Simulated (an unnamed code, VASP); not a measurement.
## ZrSeS (1T-ZrSSe, 1 layer) in two plane-wave programs

Wanted: the spread between two codes on one cell, functional and k mesh. Of the first pair: The structure shown is the start of the unnamed-code relaxation below; VASP solves that cell, so the two are compared at the walk's first step.

Program: the unnamed code. Level of theory: plane waves, with VASP 6.6.1 beside it; PBE. Results are calculated unless marked as measured.

## 1. Set-up

The cell holds 3 atoms: 1 Se, 1 Zr and 1 S. Its edges and angles: a = 3.740 Å, b = 3.740 Å, c = 19.302 Å, α = 90.0°, β = 90.0°, γ = 120.0°. Vacuum lies along c.

## 2. The unnamed code: relaxation, PBE

The unnamed code runs on its default PAW (the set named soft_2) files.

The two programs are compared at the cell with which this relaxation starts, whose forces are those of its first step.

The input, input.yaml:

```yaml
crystal:
  lattice:
    - [3.74, 0.0, 0.0]
    - [-1.87, 3.2389350102, 0.0]
    - [0.0, 0.0, 19.30225778]
  atoms:
    - { symbol: Se, position: [0.6666666667, 0.3333333333, 0.4144592872] }
    - { symbol: Zr, position: [0.0, 0.0, 0.5064009006] }
    - { symbol: S, position: [0.3333333333, 0.6666666667, 0.5855407128] }
kpoints:
  mp_grid: { grid: [12, 12, 1] }
hamiltonian:
  xc: pbe
scf:
  occupations: { method: fermi_dirac, width: 0.05 }
  convergence: { dr2_threshold: 1.0e-08 }
efield:
  axis: 3
  dipole_correction: true
  ramp_position: 0.97
  ramp_width: 0.04
relax:
  f_tol: 0.01
  cell: { fix: [c, alpha, beta] }
output:
  write_potential: true
  write_density: true
  volumetric_format: npy
```

Launch:

```
$ dft run input.yaml --threads 4 --pin off --max-ram 8192MiB --backend cpu --events-out ev --progress --plain --runs-dir out
```

Numbers of over 12 decimals in the logs are rounded to 6 here.

Output:

```text
Warning: relax.cell: scf.convergence.dr2_threshold = 1e-8 eV is looser than the 3e-10 eV advised for a relaxation that steers and ends on the stress (1e-10 eV for each atom of the cell: 3). What an SCF threshold leaves in a stress goes as its square root, and in the free energy as the threshold itself, and one threshold admits the most on a small cell: [figures from the program's tests cut] Set scf.convergence.dr2_threshold to 3e-10 eV or tighter. The threshold is an SCF's pass mark: one that does not reach it within its budget of iterations ends unconverged, or closes short of it on a stop that the run arms, and scf.convergence.dr2_threshold's page says what that costs each kind of run
Engine: dft, aarch64-unknown-linux-gnu
Pseudopotentials: kind: paw
Pseudopotential: Se, paw, valence charge 16, recommended cutoff 420 eV (normal), Se.paw
Pseudopotential: Zr, paw, valence charge 12, recommended cutoff 420 eV (normal), Zr.paw
Pseudopotential: S, paw, valence charge 6, recommended cutoff 420 eV (normal), S.paw
Functional definition: PBE
  parameter kappa = 0.804
  parameter beta = 0.066725
  exchange = pbe_x(kappa = kappa, mu = beta*pi^2/3)
  correlation = pbe_c(beta = beta)
Crystal: 3 atoms, lattice volume = 233.820 Å³
Basis set: ecut = 420 eV, 4613 PW (Γ), exchange–correlation on 50×50×270 points (8 copies of the dense FFT grid, shifted against one another)
Bands: 21, of which v1, the nominal top of the filled ones, is band 17 counted from 1 (16 counted from 0)
Symmetry: 6 space group operations
Space group: P3m1 (ITA 156), of the structure as read, at distance tolerance 6.2e-5 Å
k-points: 19 of 144 (time reversal used)
Non-local potential: Se, projectors of the file, l = 0: 2, l = 1: 2, l = 2: 3, l = 3: 1
Non-local potential: Zr, projectors of the file, l = 0: 3, l = 1: 2, l = 2: 2, l = 3: 2
Non-local potential: S, projectors of the file, l = 0: 2, l = 1: 2, l = 2: 2
PAW form: soft (Blöchl's): semilocal exchange-correlation on the pseudo side does not see the compensation charge
PAW one-centre angular grid: Se, 590 points (default); XC on 64 Gauss nodes
PAW one-centre angular grid: Zr, 590 points (default); XC on 64 Gauss nodes
PAW one-centre angular grid: S, 110 points (default); XC on 64 Gauss nodes
Initial density: superposition of atomic densities (neutral atoms: chi_scale 0, normalization atom), corrected by the library's trained network
Initial wavefunctions: pseudopotential atomic-orbital guess
Functional: x = pbe(κ = 0.804, μ = 0.219515), c = pbe(β = 0.066725)
SCF iter   1: F=—  HF=-10559.178547 eV  |F-HF|=—  |Δ(HF+E_count)|=         —  Δρ=1.28e-3  dr2=3.18e-2  ethr=1.77e-3  p=-0.018 e·Å  D=-1.36e-2 V/Å  ΔV_dip=0.26 eV  dr2_dipole=8.04e-3  V_vac-E_F(+/−)=5.63/5.37 eV  ⟨swp⟩=7.2  Hψ=1985  notcnv=0
efield: sawtooth ramp at fractional position 0.9700 (set: `efield.ramp_position`, or a place that a band, a saddle search or an elastic batch's reference lends), width 0.0400; the density the first Hamiltonian is built on has a dipole p = -0.018 e·Å; the dipole correction subtracts the counter field D = -1.36e-2 V/Å, which shifts the + side's vacuum level by +0.26 eV against the − side's; the planar-averaged density in the ramp window peaks in size at 2.7e-5 e/Å³
preconditioner: auto → Resta (q_TF=auto, 1.978 Å⁻¹)  ε∞=2.8  [insulator: Δε(μ)=0.385 eV  Ē_g=7.172 eV  σ=0.050 eV  W_gap=0.95  n_scr=30 (ndim 8)  ℏωp=9.7 eV  f_vac=0.652  D(μ)=0.04/eV (n_scr^D=0)  ε∞_Penn≈2.8  vacuum switching on, ρ_ref=3.7e-3 e/Å³]
SCF iter   2: F=—  HF=-10559.179760 eV  |F-HF|=—  |Δ(HF+E_count)|=   1.21e-3  Δρ=1.61e-3  dr2=3.90e-2  ethr=9.35e-5  p=0.008 e·Å  D=6.10e-3 V/Å  ΔV_dip=-0.12 eV  dr2_dipole=1.09e-2  V_vac-E_F(+/−)=5.48/5.60 eV  ⟨swp⟩=2.7  Hψ=749  notcnv=0
SCF iter   3: F=—  HF=-10559.175337 eV  |F-HF|=—  |Δ(HF+E_count)|=   4.42e-3  Δρ=3.53e-4  dr2=5.12e-4  ethr=9.35e-5  p=-0.007 e·Å  D=-5.39e-3 V/Å  ΔV_dip=0.10 eV  dr2_dipole=2.74e-5  V_vac-E_F(+/−)=5.60/5.49 eV  ⟨swp⟩=2.0  Hψ=534  notcnv=0
SCF iter   4: F=—  HF=-10559.175982 eV  |F-HF|=—  |Δ(HF+E_count)|=   6.45e-4  Δρ=1.86e-4  dr2=2.25e-4  ethr=1.51e-6  p=-0.007 e·Å  D=-5.31e-3 V/Å  ΔV_dip=0.10 eV  dr2_dipole=2.77e-7  V_vac-E_F(+/−)=5.63/5.53 eV  ⟨swp⟩=2.2  Hψ=581  notcnv=0
SCF iter   5: F=—  HF=-10559.176031 eV  |F-HF|=—  |Δ(HF+E_count)|=   4.96e-5  Δρ=5.57e-5  dr2=1.74e-5  ethr=6.63e-7  p=-0.007 e·Å  D=-5.22e-3 V/Å  ΔV_dip=0.10 eV  dr2_dipole=5.87e-8  V_vac-E_F(+/−)=5.64/5.53 eV  ⟨swp⟩=2.0  Hψ=514  notcnv=0
[...]
Crystal: 3 atoms, lattice volume = 234.030 Å³
iter 1 solved again at ethr=1.02e-6 eV; its pass at ethr=3.10e-3 eV (dr2=3.46e-4 eV) is discarded
SCF iter   1: F=—  HF=-10559.360000 eV  |F-HF|=—  |Δ(HF+E_count)|=         —  Δρ=1.76e-4  dr2=3.37e-4  ethr=1.02e-6  p=0.002 e·Å  D=1.93e-3 V/Å  ΔV_dip=-0.04 eV  dr2_dipole=8.14e-7  V_vac-E_F(+/−)=5.52/5.56 eV  ⟨swp⟩=2.1  Hψ=2229  notcnv=0
[...]
Basis set: ecut = 420 eV, 4613 PW (Γ), exchange–correlation on 54×54×270 points (8 copies of the dense FFT grid, shifted against one another)
Initial wavefunctions: pseudopotential atomic-orbital guess (no wavefunctions were taken with the density)
iter 1 solved again at ethr=6.08e-8 eV; its pass at ethr=3.10e-3 eV (dr2=2.07e-5 eV) is discarded
SCF iter   1: F=—  HF=-10559.359535 eV  |F-HF|=—  |Δ(HF+E_count)|=         —  Δρ=3.28e-5  dr2=6.06e-8  ethr=6.08e-8  p=0.003 e·Å  D=2.32e-3 V/Å  ΔV_dip=-0.04 eV  dr2_dipole=3.13e-10  V_vac-E_F(+/−)=5.50/5.55 eV  ⟨swp⟩=4.8  Hψ=3435  notcnv=0
efield: sawtooth ramp at fractional position 0.9700 (set: `efield.ramp_position`, or a place that a band, a saddle search or an elastic batch's reference lends), width 0.0400; the density the first Hamiltonian is built on has a dipole p = 0.003 e·Å; the dipole correction subtracts the counter field D = 2.32e-3 V/Å, which shifts the + side's vacuum level by -0.04 eV against the − side's; the planar-averaged density in the ramp window peaks in size at 7.2e-6 e/Å³
preconditioner: auto → Resta (q_TF=auto, 1.978 Å⁻¹)  ε∞=2.7  [insulator: Δε(μ)=0.737 eV  Ē_g=7.510 eV  σ=0.050 eV  W_gap=1.00  n_scr=30 (ndim 8)  ℏωp=9.7 eV  f_vac=0.665  D(μ)=0.00/eV (n_scr^D=0)  ε∞_Penn≈2.7  vacuum switching on, ρ_ref=4.1e-3 e/Å³]
SCF iter   2: F=—  HF=-10559.359838 eV  |F-HF|=—  |Δ(HF+E_count)|=   3.03e-4  Δρ=1.64e-5  dr2=1.59e-8  ethr=1.78e-10  p=0.003 e·Å  D=2.33e-3 V/Å  ΔV_dip=-0.04 eV  dr2_dipole=1.52e-11  V_vac-E_F(+/−)=5.50/5.55 eV  ⟨swp⟩=3.2  Hψ=762  notcnv=0
SCF iter   3: F=—  HF=-10559.360006 eV  |F-HF|=—  |Δ(HF+E_count)|=   1.68e-4  Δρ=8.16e-7  dr2=2.69e-9  ethr=2.94e-11  p=0.003 e·Å  D=2.33e-3 V/Å  ΔV_dip=-0.04 eV  dr2_dipole=1.02e-11  V_vac-E_F(+/−)=5.50/5.55 eV  ⟨swp⟩=13.6  Hψ=3100  notcnv=0
SCF iter   4: F=-10559.360007 eV  HF=-10559.360007 eV  |F-HF|=9.75e-10  |Δ(HF+E_count)|=   4.69e-7  Δρ=1.75e-7  dr2=2.89e-10  ethr=7.92e-12  p=0.003 e·Å  D=2.33e-3 V/Å  ΔV_dip=-0.04 eV  dr2_dipole=1.14e-13  V_vac-E_F(+/−)=5.50/5.55 eV  ⟨swp⟩=6.0  Hψ=2310  notcnv=0
SCF 5 converged in 4 iterations: F = -10559.360007 eV  dr2 = 2.89e-10
relax step   5: F+E_penalty+E_count = -10559.36000676 eV  Δ(F+E_penalty+E_count) = -4.717e-6 eV  max|allowed force component| = 3.263e-3 eV/Å  Δτ_max = 0.0000 Å  P = -0.008 GPa  Ω = 234.030 Å³  fix = [c, alpha, beta]  reactions: c -0.005 GPa  stress off target by 9.99e-3 GPa on what of the cell is left free  SCF on the basis re-selected at this cell (its energy is not comparable with the rows above)  (4 SCF iters)
basis re-selected at this cell: Δ(F+E_penalty+E_count) = -4.717e-6 eV, ΔP = +0.001 GPa vs the last step (what re-selecting the basis moved, of the pressure what is left beyond the Pulay correction that the steps carried, after the strain that the cell walked since its last selection, with what the two solves' SCF thresholds leave and, on support functions, any second-order correction that the steps lacked; it is no measure of the basis error at this ecutwfc). The dense FFT grid was sized anew with the basis: this SCF ran on 27×27×135 points, the steps before it on 25×25×135, so part of this shift can come from that change (see relax.cell in the input reference). [rest of the remark cut]
SCF converged after 4 iterations
Free energy (F): -10559.360007 eV
Harris-Foulkes:  -10559.360007 eV  (|F-HF|=9.75e-10)
Internal energy: -10559.359980 eV  (E = F + TS)
E sigma→0 (E₀):  -10559.359994 eV
Entropy (-TS):   -0.000027 eV (-0.009 meV/atom)
Fermi energy:    -1.225477 eV
Dipole field:    D = 0.002331 V/Å  (p = 0.003015 e·Å, saw-weighted, corrected)
Work function:   Φ+ = 5.5043 eV   Φ− = 5.5493 eV
Levels:          The Fermi level and band energies are counted from a zero that moves with the ramp; work functions are not
--- Per-component energies (eV) ---
  E_band       = -857.794554
  E_kinetic    = 557.361379
  E_local      = -19983.579671  (includes V_loc(G=0)·N_el)
  E_nonlocal   = -489.744182
  E_hartree    = 9650.045290
  E_xc         = -363.544906
  E_vxc        = -377.119288  (∫ρ·V_xc dr)
  E_paw        = -5464.566007  (= ΣΔE_a)
  E_vpaw       = 135.178296  (= ΣTr[D̂ρ^β])
  E_aug_tail   = -0.000570  (compensation charges beyond the density's cutoff)
  E_efield     = 0.000004  (sawtooth field / dipole correction)
  E_vefield    = 0.016530  (∫n·V_field dr)
  E_ewald      = 5534.668683
  E_smearing   = -0.000027  (= −TS)
  E_closure    = -0.000000  (closes the sum)
  Σ components = -10559.360007   (vs F -10559.360007, Δ=0.00e0)
--- Forces (eV/Å), atoms counted from 1 ---
  atom   1  Se     0.00000000    -0.00000000     0.00198492
  atom   2  Zr    -0.00000000     0.00000000     0.00127826
  atom   3  S      0.00000000     0.00000000    -0.00326267
  max |Σ_I F_I| component: 5.18e-7 eV/Å
--- Stress (GPa, compression-positive) ---
       -0.009994       0.000000      -0.000000
        0.000000      -0.009994       0.000000
       -0.000000       0.000000      -0.005389
  P = ⅓ Tr σ = -0.0085 GPa (-0.085 kbar)
--- Band table (eV; the first three rows and the last of 19) ---
  k-point 0: bands = [... 13 lower, -4.4024, -2.6787, -1.5679, -1.5679, -0.3045, -0.3045, 0.4959, 3.1562]
  k-point 1: bands = [... 13 lower, -4.3675, -2.5405, -2.0754, -1.7969, -0.2267, -0.0396, 0.6291, 2.7494]
  k-point 2: bands = [... 13 lower, -4.2841, -3.0928, -2.2610, -2.1753, -0.3039, 0.4282, 0.8959, 2.3466]
  k-point 18: bands = [... 13 lower, -4.8499, -3.7260, -3.5228, -3.4567, 0.4060, 0.9183, 1.1957, 2.9931]
--- Relaxed structure (4 steps of the walk, 4 accepted, 1 SCFs on fresh bases) ---
  F+E_penalty+E_count = -10559.36000676 eV   max|allowed force component| = 3.263e-3 eV/Å   (the final SCF, on the basis selected at the relaxed cell)
  cell:  # Å, volume = 234.0299 Å³
    - [3.741677, 0.0, 0]
    - [-1.870838, 3.240387, 0]
    - [0, 0, 19.30225778]
  atoms:
    - { symbol: Se, position: [0.666667, 0.333333, 0.421557] }
    - { symbol: Zr, position: [0, 0, 0.506466] }
    - { symbol: S, position: [0.333333, 0.666667, 0.578377] }
```

It took 12 s on 4 threads of Arm Neoverse V1, shared host; peak memory 0.56 GiB.

## 3. VASP: single point, PBE, start cell, pair 1

The same cell, functional, mesh and smearing now go to VASP, with its own data sets.

Lines of VASP's logs that name or quote its potential files are left out.

The input, INCAR:

```
SYSTEM = ZrSeS
PREC = Accurate
ENCUT = 400
EDIFF = 1E-06
NELM = 120
ISMEAR = -1
SIGMA = 0.05
LREAL = .FALSE.
ALGO = Normal
GGA = PE
NBANDS = 18
LASPH = .TRUE.
LORBIT = 11
LWAVE = .FALSE.
LCHARG = .FALSE.
ISIF = 2
LDIPOL = .TRUE.
IDIPOL = 3
DIPOL = 0.5 0.5 0.502
LVHAR = .TRUE.
GGA_COMPAT = .FALSE.
EFERMI = MIDGAP
NELMDL = -8
```

The input, POSCAR:

```
ZrSeS
1.0
    3.7400000000      0.0000000000      0.0000000000
   -1.8700000000      3.2389350000      0.0000000000
    0.0000000000      0.0000000000     19.3022580000
Se Zr S
1 1 1
Direct
    0.6666666667      0.3333333333      0.4144592824
    0.0000000000      0.0000000000      0.5064009092
    0.3333333333      0.6666666667      0.5855407176
```

The input, KPOINTS:

```
Automatic mesh
0
Gamma
12 12 1
0 0 0
```

The projector-augmented-wave data sets are Se, Zr_sv and S (PBE family, release 64).

Launch:

```
$ mpirun -np 1 vasp_std
```

Output:

```text
[banner, memory and clock lines left out]
running    1 mpi-ranks, on    1 nodes
 distrk:  each k-point on    1 cores,    1 groups
 distr:  one band on    1 cores,    1 groups

 POSCAR found type information on POSCAR SeZrS
 POSCAR found :  3 types and       3 ions
 LDA part: xc-table for (Slater+PW92), standard interpolation
 POSCAR, INCAR and KPOINTS ok, starting setup
 FFT: planning ... GRIDC
 FFT: planning ... GRID_SOFT
 FFT: planning ... GRID
 WAVECAR not read
 entering main loop
       N       E                     dE             d eps       ncg     rms          rms(c)
DAV:   1     0.151167106145E+03    0.15117E+03   -0.94160E+03   844   0.840E+02
DAV:   2    -0.519052055610E+01   -0.15636E+03   -0.15362E+03   900   0.217E+02
DAV:   3    -0.220557530187E+02   -0.16865E+02   -0.16807E+02  1246   0.628E+01
DAV:   4    -0.224393349505E+02   -0.38358E+00   -0.38281E+00  1006   0.936E+00
DAV:   5    -0.224581079370E+02   -0.18773E-01   -0.18760E-01  1096   0.158E+00
DAV:   6    -0.224583422255E+02   -0.23429E-03   -0.23424E-03   974   0.219E-01
DAV:   7    -0.224583528805E+02   -0.10655E-04   -0.10654E-04  1136   0.331E-02
DAV:   8    -0.224583530188E+02   -0.13831E-06   -0.13814E-06   936   0.529E-03    0.122E+01
DAV:   9    -0.204248284968E+02    0.20335E+01   -0.81789E+00   756   0.145E+01    0.571E+00
DAV:  10    -0.203504063338E+02    0.74422E-01   -0.78063E-01   880   0.450E+00    0.283E+00
DAV:  11    -0.203429387139E+02    0.74676E-02   -0.22371E-01   880   0.269E+00    0.788E-01
DAV:  12    -0.203392720349E+02    0.36667E-02   -0.53321E-02   906   0.135E+00    0.324E-01
DAV:  13    -0.203387283017E+02    0.54373E-03   -0.30714E-03   886   0.372E-01    0.192E-01
DAV:  14    -0.203382369152E+02    0.49139E-03   -0.94351E-04   912   0.196E-01    0.798E-02
[...]
DAV:  18    -0.203383627614E+02   -0.14760E-03   -0.46224E-05   852   0.243E-02    0.928E-03
DAV:  19    -0.203383855025E+02   -0.22741E-04   -0.28501E-06   936   0.753E-03    0.543E-03
DAV:  20    -0.203384252437E+02   -0.39741E-04   -0.38348E-06   822   0.730E-03    0.425E-03
DAV:  21    -0.203384284924E+02   -0.32487E-05   -0.10675E-06   800   0.316E-03    0.197E-03
DAV:  22    -0.203384527322E+02   -0.24240E-04   -0.11319E-06   734   0.336E-03    0.208E-03
DAV:  23    -0.203384579715E+02   -0.52392E-05   -0.12061E-07   608   0.134E-03    0.625E-04
DAV:  24    -0.203384714514E+02   -0.13480E-04   -0.84630E-07   690   0.233E-03    0.355E-04
DAV:  25    -0.203384720158E+02   -0.56438E-06   -0.27909E-08   598   0.616E-04
   1 F= -.20338472E+02 E0= -.20338143E+02  d E =-.657684E-03
```

(Continued in part 2 of 2.)

[Lines on the potential files, build, host, timing and source positions are cut from VASP's logs without a mark.]

[Logs are printed without paths, hosts, clocks, repeated set-up lines and the standing remarks that a program may print on its own settings, such as how far it seeks lower states.]

[Hosts, paths, dates, database ids (printed as entryN), source tags and the programs' standing remarks are cut or masked in the printed files.]

[VASP runs that did not converge can be left out without a line of their own.]
